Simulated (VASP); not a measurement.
Method: optB88-vdW, VASP's PBE PAW potentials (set 64) (plane waves; VASP).

VASP ran on this input.

**KPOINTS**
```
Automatic mesh
0
Gamma
9 9 3
0 0 0
```

File POSCAR:
```
BN
1
    2.5040000000     0.0000000000     0.0000000000
   -1.2520000000     2.1685280000     0.0000000000
    0.0000000000     0.0000000000     6.6600000000
B N
2 2
Direct
  0.6666670000   0.3333330000   0.7500000000
  0.3333330000   0.6666670000   0.2500000000
  0.3333330000   0.6666670000   0.7500000000
  0.6666670000   0.3333330000   0.2500000000
```

INCAR:
```
SYSTEM = BN
PREC = Accurate
ENCUT = 580
EDIFF = 1E-6
NELM = 100
ALGO = Normal
LREAL = .FALSE.
LASPH = .TRUE.
ISMEAR = 0
SIGMA = 0.05
GGA = BO
PARAM1 = 0.1833333333
PARAM2 = 0.22
LUSE_VDW = .TRUE.
AGGAC = 0.0
LWAVE = .FALSE.
LCHARG = .FALSE.
IBRION = 2
ISIF = 3
NSW = 60
EDIFFG = -0.02
```

POTCAR, in this order: B N (PBE.64 set). Program: vasp_std.

### Question
Predict the energy per atom (σ→0), volume per atom.

### Answer

The energy per atom (σ→0) is -7.796 eV/atom. The volume per atom comes out as 8.93 Å³/atom.

**OSZICAR**
```
...
DAV:   1    -0.312016005786E+02   -0.16901E-01   -0.51749E-01   580   0.642E+00    0.621E-01
DAV:   2    -0.311884129764E+02    0.13188E-01   -0.21547E-02   644   0.139E+00    0.253E-01
DAV:   3    -0.311857392070E+02    0.26738E-02   -0.55382E-03   684   0.605E-01    0.963E-02
DAV:   4    -0.311853791327E+02    0.36007E-03   -0.84816E-04   724   0.262E-01    0.324E-02
DAV:   5    -0.311853509641E+02    0.28169E-04   -0.14409E-04   672   0.107E-01    0.160E-02
DAV:   6    -0.311853489335E+02    0.20307E-05   -0.90520E-06   692   0.325E-02    0.300E-03
DAV:   7    -0.311853489850E+02   -0.51571E-07   -0.34126E-07   352   0.592E-03
   6 F= -.31185349E+02 E0= -.31185349E+02  d E =-.146563E-02
```

The compound is BN in the hex structure. This run relaxes it. Symmetry was kept, so distortions that lower it aren't found.
